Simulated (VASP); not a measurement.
OSZICAR of a VASP run on Y$_{2}$O$_{3}$ (space group Ia-3):

OSZICAR:
```
...
       N       E                     dE             d eps       ncg     rms          rms(c)
DAV:   1    -0.404363285931E+03   -0.45444E+02   -0.94977E+02  1264   0.816E+01    0.911E+01
DAV:   2    -0.379576702567E+03    0.24787E+02   -0.17118E+02  1368   0.262E+01    0.407E+01
DAV:   3    -0.368681253138E+03    0.10895E+02   -0.37098E+01  1456   0.139E+01    0.358E+01
DAV:   4    -0.368983332582E+03   -0.30208E+00   -0.14876E+01  1608   0.632E+00    0.271E+01
DAV:   5    -0.369665850580E+03   -0.68252E+00   -0.11576E+00  1488   0.248E+00    0.124E+01
DAV:   6    -0.369866087750E+03   -0.20024E+00   -0.71745E-01  1424   0.174E+00    0.861E-01
DAV:   7    -0.369878233602E+03   -0.12146E-01   -0.19714E-01  1632   0.764E-01    0.905E-01
DAV:   8    -0.369877500911E+03    0.73269E-03   -0.35997E-02  1288   0.361E-01    0.354E-01
DAV:   9    -0.369877328833E+03    0.17208E-03   -0.23186E-03  1296   0.998E-02    0.102E-01
DAV:  10    -0.369877287753E+03    0.41080E-04   -0.23918E-04   848   0.345E-02
   3 F= -.36987729E+03 E0= -.36987729E+03  d E =-.183508E+01
       N       E                     dE             d eps       ncg     rms          rms(c)
DAV:   1    -0.369902291909E+03   -0.24963E-01   -0.49247E-01  1272   0.184E+00    0.177E+00
DAV:   2    -0.369887177229E+03    0.15115E-01   -0.83312E-02  1272   0.613E-01    0.753E-01
DAV:   3    -0.369882505457E+03    0.46718E-02   -0.14370E-02  1392   0.302E-01    0.711E-01
DAV:   4    -0.369882462217E+03    0.43239E-04   -0.58540E-03  1608   0.122E-01    0.554E-01
DAV:   5    -0.369882814888E+03   -0.35267E-03   -0.81989E-04  1096   0.688E-02    0.195E-01
DAV:   6    -0.369882908856E+03   -0.93968E-04   -0.44418E-04  1056   0.296E-02
   4 F= -.36988291E+03 E0= -.36988291E+03  d E =-.184070E+01
       N       E                     dE             d eps       ncg     rms          rms(c)
DAV:   1    -0.369958804654E+03   -0.75990E-01   -0.53885E+01  1152   0.169E+01    0.453E+00
DAV:   2    -0.370042810787E+03   -0.84006E-01   -0.10064E+00  1336   0.232E+00    0.367E+00
DAV:   3    -0.370034386345E+03    0.84244E-02   -0.53308E-02  1656   0.677E-01    0.143E+00
DAV:   4    -0.370033512370E+03    0.87398E-03   -0.14402E-02  1408   0.387E-01    0.366E-01
DAV:   5    -0.370033616881E+03   -0.10451E-03   -0.25418E-03  1296   0.135E-01    0.127E-01
DAV:   6    -0.370033597896E+03    0.18985E-04   -0.26590E-04   984   0.504E-02
   5 F= -.37003360E+03 E0= -.37003360E+03  d E =-.150689E+00
       N       E                     dE             d eps       ncg     rms          rms(c)
DAV:   1    -0.370035026883E+03   -0.14100E-02   -0.13509E+01  1168   0.845E+00    0.227E+00
DAV:   2    -0.370055953319E+03   -0.20926E-01   -0.24911E-01  1336   0.116E+00    0.183E+00
DAV:   3    -0.370053903852E+03    0.20495E-02   -0.12978E-02  1560   0.356E-01    0.699E-01
DAV:   4    -0.370053723261E+03    0.18059E-03   -0.37152E-03  1384   0.199E-01    0.186E-01
DAV:   5    -0.370053753328E+03   -0.30067E-04   -0.68941E-04  1192   0.709E-02
   6 F= -.37005375E+03 E0= -.37005375E+03  d E =-.170844E+00
       N       E                     dE             d eps       ncg     rms          rms(c)
DAV:   1    -0.370064939696E+03   -0.11216E-01   -0.17944E+01  1248   0.105E+01    0.301E+00
DAV:   2    -0.370099923551E+03   -0.34984E-01   -0.41683E-01  1328   0.154E+00    0.193E+00
DAV:   3    -0.370096560064E+03    0.33635E-02   -0.25956E-02  1520   0.493E-01    0.485E-01
DAV:   4    -0.370096979222E+03   -0.41916E-03   -0.54872E-03  1520   0.168E-01    0.277E-01
DAV:   5    -0.370096973845E+03    0.53774E-05   -0.40153E-04  1088   0.534E-02
   7 F= -.37009697E+03 E0= -.37009697E+03  d E =-.432205E-01
       N       E                     dE             d eps       ncg     rms          rms(c)
DAV:   1    -0.370092278321E+03    0.47009E-02   -0.72600E+00  1248   0.670E+00    0.189E+00
DAV:   2    -0.370106534599E+03   -0.14256E-01   -0.16944E-01  1328   0.980E-01    0.121E+00
DAV:   3    -0.370105248171E+03    0.12864E-02   -0.10226E-02  1504   0.307E-01    0.317E-01
DAV:   4    -0.370105420054E+03   -0.17188E-03   -0.21787E-03  1528   0.106E-01    0.172E-01
DAV:   5    -0.370105411155E+03    0.88997E-05   -0.13940E-04   704   0.358E-02
   8 F= -.37010541E+03 E0= -.37010541E+03  d E =-.516578E-01
       N       E                     dE             d eps       ncg     rms          rms(c)
DAV:   1    -0.370215016445E+03   -0.10960E+00   -0.10269E+01  1256   0.836E+00    0.502E+00
DAV:   2    -0.370122652182E+03    0.92364E-01   -0.63841E-01  1344   0.181E+00    0.235E+00
DAV:   3    -0.370087512383E+03    0.35140E-01   -0.11518E-01  1456   0.836E-01    0.177E+00
DAV:   4    -0.370088979600E+03   -0.14672E-02   -0.46475E-02  1656   0.349E-01    0.133E+00
DAV:   5    -0.370091296720E+03   -0.23171E-02   -0.45041E-03  1352   0.173E-01    0.417E-01
DAV:   6    -0.370091976105E+03   -0.67938E-03   -0.23979E-03  1696   0.659E-02    0.855E-02
DAV:   7    -0.370092006932E+03   -0.30827E-04   -0.14459E-04   704   0.282E-02
   9 F= -.37009201E+03 E0= -.37009201E+03  d E =0.134042E-01
       N       E                     dE             d eps       ncg     rms          rms(c)
DAV:   1    -0.370163041700E+03   -0.71066E-01   -0.44557E+00  1256   0.549E+00    0.331E+00
DAV:   2    -0.370123941028E+03    0.39101E-01   -0.27362E-01  1344   0.117E+00    0.156E+00
DAV:   3    -0.370108641922E+03    0.15299E-01   -0.50580E-02  1464   0.545E-01    0.116E+00
DAV:   4    -0.370109278300E+03   -0.63638E-03   -0.20213E-02  1640   0.229E-01    0.873E-01
DAV:   5    -0.370110134401E+03   -0.85610E-03   -0.18556E-03  1352   0.111E-01    0.277E-01
DAV:   6    -0.370110330577E+03   -0.19618E-03   -0.88492E-04  1368   0.418E-02    0.507E-02
DAV:   7    -0.370110333927E+03   -0.33497E-05   -0.83807E-05   616   0.203E-02
  10 F= -.37011033E+03 E0= -.37011033E+03  d E =-.492277E-02
       N       E                     dE             d eps       ncg     rms          rms(c)
DAV:   1    -0.370111515182E+03   -0.11846E-02   -0.13700E+00  1248   0.279E+00    0.599E-01
DAV:   2    -0.370113646431E+03   -0.21312E-02   -0.25783E-02  1336   0.373E-01    0.406E-01
DAV:   3    -0.370113499293E+03    0.14714E-03   -0.13585E-03  1440   0.897E-02    0.157E-01
DAV:   4    -0.370113488138E+03    0.11155E-04   -0.21136E-04   728   0.430E-02
  11 F= -.37011349E+03 E0= -.37011349E+03  d E =-.315421E-02
       N       E                     dE             d eps       ncg     rms          rms(c)
DAV:   1    -0.370113490307E+03    0.89868E-05   -0.52391E-01  1200   0.172E+00    0.369E-01
DAV:   2    -0.370114321618E+03   -0.83131E-03   -0.99793E-03  1336   0.231E-01    0.249E-01
DAV:   3    -0.370114272608E+03    0.49010E-04   -0.47754E-04  1152   0.538E-02
  12 F= -.37011427E+03 E0= -.37011427E+03  d E =-.393868E-02
       N       E                     dE             d eps       ncg     rms          rms(c)
DAV:   1    -0.370115725144E+03   -0.14035E-02   -0.28696E-01  1248   0.152E+00    0.622E-01
DAV:   2    -0.370115403506E+03    0.32164E-03   -0.18113E-02  1384   0.309E-01    0.318E-01
DAV:   3    -0.370114997826E+03    0.40568E-03   -0.17852E-03  1520   0.102E-01    0.228E-01
DAV:   4    -0.370114989720E+03    0.81062E-05   -0.68211E-04  1240   0.468E-02
  13 F= -.37011499E+03 E0= -.37011499E+03  d E =-.717112E-03
       N       E                     dE             d eps       ncg     rms          rms(c)
DAV:   1    -0.370115022566E+03   -0.24740E-04   -0.66102E-03  1184   0.230E-01    0.751E-02
DAV:   2    -0.370115026953E+03   -0.43878E-05   -0.48750E-04  1048   0.494E-02
  14 F= -.37011503E+03 E0= -.37011503E+03  d E =-.754345E-03
       N       E                     dE             d eps       ncg     rms          rms(c)
DAV:   1    -0.370115283400E+03   -0.26083E-03   -0.76027E-02  1248   0.792E-01    0.241E-01
DAV:   2    -0.370115399330E+03   -0.11593E-03   -0.34862E-03  1336   0.135E-01    0.141E-01
DAV:   3    -0.370115344314E+03    0.55016E-04   -0.20952E-04   848   0.383E-02
  15 F= -.37011534E+03 E0= -.37011534E+03  d E =-.317361E-03
       N       E                     dE             d eps       ncg     rms          rms(c)
DAV:   1    -0.370115291246E+03    0.10808E-03   -0.40703E-02  1224   0.580E-01    0.199E-01
DAV:   2    -0.370115373163E+03   -0.81917E-04   -0.18746E-03  1312   0.988E-02    0.112E-01
DAV:   3    -0.370115365492E+03    0.76713E-05   -0.11159E-04   688   0.269E-02
  16 F= -.37011537E+03 E0= -.37011537E+03  d E =-.338538E-03
       N       E                     dE             d eps       ncg     rms          rms(c)
DAV:   1    -0.370115383490E+03   -0.10327E-04   -0.18308E-03  1128   0.123E-01    0.373E-02
DAV:   2    -0.370115392515E+03   -0.90255E-05   -0.11497E-04   616   0.253E-02
  17 F= -.37011539E+03 E0= -.37011539E+03  d E =-.365562E-03
       N       E                     dE             d eps       ncg     rms          rms(c)
DAV:   1    -0.370115384411E+03   -0.92108E-06   -0.65422E-03  1104   0.232E-01    0.767E-02
DAV:   2    -0.370115400122E+03   -0.15711E-04   -0.34637E-04   952   0.432E-02
  18 F= -.37011540E+03 E0= -.37011540E+03  d E =-.373169E-03
       N       E                     dE             d eps       ncg     rms          rms(c)
DAV:   1    -0.370115392516E+03   -0.81050E-05   -0.41345E-04  1032   0.577E-02    0.388E-02
DAV:   2    -0.370115391727E+03    0.78938E-06   -0.23924E-05   600   0.125E-02
  19 F= -.37011539E+03 E0= -.37011539E+03  d E =-.364773E-03
```

Which electronic solver shows in the log?

It is blocked Davidson (ALGO = Normal, or the opening steps of other solvers). The INCAR had ALGO = Normal.

Can the final energy be trusted as converged?

Self-consistency was reached. It stopped with EDIFF = 1E-04, NELM = 100, NSW = 50 and EDIFFG = -0.01 after 19 ionic steps (PBE GGA, plane waves, VASP's PBE PAW potentials (set 64)). At this cut-off the stress carries a Pulay error, which pulls relaxed volumes low.  Energy and stress use the plane-wave basis of the starting cell.

The structure was generated: Y2O3 was put into an ordered model structure, a phase also known from measurement. This run relaxes it. Symmetry was kept, so distortions that lower it aren't found. The k-mesh is coarse (spacing up to 0.43 per Å, 2π included), so the numbers may not be converged in it. The run is one of a series of settings (EDIFF = 1E-04, EDIFFG = -0.01, ENCUT = 320, IBRION = 2, ISIF = 3, NSW = 50, KPOINTS 2×2×2 Γ-centred mesh against the base run), some of them coarse on purpose.
